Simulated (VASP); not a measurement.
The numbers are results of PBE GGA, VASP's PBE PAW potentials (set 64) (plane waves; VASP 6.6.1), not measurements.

A VASP calculation is set up with these files.

POSCAR:
```
Gd
3.630
  0.5000000000  -0.8660253444   0.0000000000
  0.5000000000   0.8660253444   0.0000000000
  0.0000000000   0.0000000000   1.5922865014
Gd
2
Direct
  0.3333330000   0.6666670000   0.2500000000
  0.6666670000   0.3333330000   0.7500000000
```

### INCAR
```
ISMEAR = -4
LREAL = .False.   ! projection in real space or not
LCHARG = .False.
NELM = 100   ! most electronic steps
LMAXMIX = 6   ! l cut-off of mixed one-centre charges
EDIFF = 1E-6
SYSTEM = Gd
ALGO = Normal   ! blocked Davidson
LWAVE = .False.
LASPH = .True.   ! aspherical one-centre terms
PREC = Accurate
ENCUT = 400
GGA = PE   ! PBE
ISIF = 2
```

KPOINTS:
```
Automatic mesh
0
Gamma
10 10 6
0 0 0
```

POTCAR, in this order: Gd_3 (PBE.64 set). Program: vasp_std.

Output

### OSZICAR
```
       N       E                     dE             d eps       ncg     rms          rms(c)
DAV:   1     0.335951801760E+02    0.33595E+02   -0.77460E+03  1456   0.100E+03
DAV:   2    -0.752802178266E+01   -0.41123E+02   -0.40200E+02  1646   0.205E+02
DAV:   3    -0.907353062874E+01   -0.15455E+01   -0.14746E+01  1952   0.249E+01
DAV:   4    -0.910214257519E+01   -0.28612E-01   -0.28388E-01  1803   0.357E+00
DAV:   5    -0.910290956905E+01   -0.76699E-03   -0.76674E-03  2148   0.435E-01    0.228E+01
DAV:   6    -0.910415206907E+01   -0.12425E-02   -0.21098E-02  1586   0.117E+00    0.136E+01
DAV:   7    -0.911259463714E+01   -0.84426E-02   -0.38157E-02  1586   0.157E+00    0.206E-01
DAV:   8    -0.911227208489E+01    0.32255E-03   -0.21175E-03  1706   0.345E-01    0.573E-02
DAV:   9    -0.911228030655E+01   -0.82217E-05   -0.21056E-04  1851   0.107E-01    0.342E-02
DAV:  10    -0.911227509183E+01    0.52147E-05   -0.31073E-05  1693   0.392E-02    0.427E-02
DAV:  11    -0.911227662438E+01   -0.15325E-05   -0.48624E-06  1636   0.156E-02    0.122E-03
DAV:  12    -0.911227683974E+01   -0.21536E-06   -0.29499E-07   893   0.428E-03
   1 F= -.91122768E+01 E0= -.91122768E+01  d E =0.000000E+00
```

**OUTCAR**
```
------------------------ aborting loop because EDIFF is reached ----------------------------------------
  FORCE on cell =-STRESS in cart. coord.  units (eV):
  Direction    XX          YY          ZZ          XY          YZ          ZX
  --------------------------------------------------------------------------------------
  Total        0.0963396      0.0963396     -0.0768209      0.0000000      0.0000000     -0.0000000
  in kB        2.3401513      2.3401510     -1.8660290      0.0000000      0.0000000     -0.0000000
  external PRESSURE =       0.9380911 kB  Pullay stress =       0.0000000 kB
  volume of cell :       65.96
      direct lattice vectors                 reciprocal lattice vectors
     1.815000000 -3.143672000  0.000000000     0.275482094 -0.159049672  0.000000000
     1.815000000  3.143672000  0.000000000     0.275482094  0.159049672  0.000000000
     0.000000000  0.000000000  5.780000000     0.000000000  0.000000000  0.173010381
 POSITION                                       TOTAL-FORCE (eV/Angst)
 -----------------------------------------------------------------------------------
      1.81500      1.04789      1.44500        -0.000000      0.000000      0.000000
      1.81500     -1.04789      4.33500         0.000000     -0.000000      0.000000
 -----------------------------------------------------------------------------------
    total drift:                                0.000000      0.000115     -0.000011
  FREE ENERGIE OF THE ION-ELECTRON SYSTEM (eV)
  ---------------------------------------------------
  free  energy   TOTEN  =        -9.1122768397 eV

  energy  without entropy=       -9.1122768397  energy(sigma->0) =       -9.11227684
```
(Selected blocks of OUTCAR.)

The 4f electrons are frozen in the core of the lanthanide potential, so the 4f levels and their magnetism are missing. The run is also not spin-polarised, whereas real Gd is a ferromagnetic metal at low temperature.

The compound is Gd in the hcp structure. The cell was not relaxed at this level. The run is one of a series of settings (ISMEAR = -4, SIGMA removed against the base run), some of them coarse on purpose.
